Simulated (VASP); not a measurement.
# SiH₂S: screened Coulomb integrals of an active space by constrained RPA

SiH₂S, molecule in box, 4 atoms in the cell.

| Functional | Screened Coulomb integral, mean over all pairs of target states (eV) | Bare Coulomb integral, mean over all pairs (eV) | Screened exchange between different states, mean (eV) | Bare exchange between different states, mean (eV) | Time (s) |
|---|---|---|---|---|---|
| LDA | 6.53 | 8.95 | 0.47 | 0.76 | 252 |
| PBE | 6.56 | 8.96 | 0.48 | 0.78 | 254 |
| r2SCAN | 6.77 | 9.02 | 0.52 | 0.82 | 940 |
| PBE0 | 7.02 | 8.92 | 0.52 | 0.79 | 278 |
| HSE06 | 6.80 | 8.93 | 0.51 | 0.79 | 291 |

Limits: the molecule sits in a small periodic box, and no larger one was tried.

## Input of the first row

INCAR.step1:
```
ENCUT = 420 ; PREC = Accurate
ISMEAR = -1 ; SIGMA = 0.02
LASPH = True ; EDIFF = 1E-7
GGA = CA ; ALGO = Normal
NELM = 150 ; LWAVE = True
LCHARG = False
```

INCAR.step2, as INCAR.step1 but for:
```
- ALGO = Normal
- NELM = 150
+ ALGO = Exact
+ NELM = 1
+ NBANDS = 126
+ LOPTICS = True
```

INCAR.step3:
```
ENCUT = 420 ; PREC = Accurate
ISMEAR = -1 ; SIGMA = 0.02
LASPH = True ; GGA = CA
ALGO = CRPA ; NBANDS = 128
ENCUTGW = 90 ; PRECFOCK = Fast
LOCALIZED_BASIS = BLOCH ; LWAVE = False
LCHARG = False ; NCRPA_BANDS = 6 7
NTARGET_STATES = 6 7
```

KPOINTS:
```
k-points
0
Gamma
  1 1 1
```

POSCAR:
```
SiH2S
1.0
    6.9100000000      0.0000000000      0.0000000000
    0.0000000000      7.4400000000      0.0000000000
    0.0000000000      0.0000000000      6.9400000000
Si S H
1 1 2
Direct
    0.4527206900      0.3518817300      0.5213976900
    0.5183212700      0.6251612900      0.4684149900
    0.6380029000      0.3362365600      0.6395965500
    0.3619971000      0.6637634400      0.3604034500
```

Commands (each step's output is kept before the next begins):
```
cat potpaw_LDA.64/Si_GW/POTCAR potpaw_LDA.64/S_GW/POTCAR potpaw_LDA.64/H_GW/POTCAR > POTCAR
cp INCAR.step1 INCAR
mpirun -np 4 vasp_std > vasp.out
cp INCAR.step2 INCAR
mpirun -np 4 vasp_std > vasp.out
cp INCAR.step3 INCAR
mpirun -np 4 vasp_std > vasp.out
```

Changes of the last row against the first:
```
(all steps)
- GGA = CA
+ GGA = PE
+ LHFCALC = True
+ HFSCREEN = 0.2
- cat potpaw_LDA.64/Si_GW/POTCAR potpaw_LDA.64/S_GW/POTCAR potpaw_LDA.64/H_GW/POTCAR > POTCAR
+ cat potpaw_PBE.64/Si_GW/POTCAR potpaw_PBE.64/S_GW/POTCAR potpaw_PBE.64/H_GW/POTCAR > POTCAR
```

VASP 6.6.1 took 252 s on 4 cores (Intel Xeon Platinum 8559C (Emerald Rapids)), a shared host.
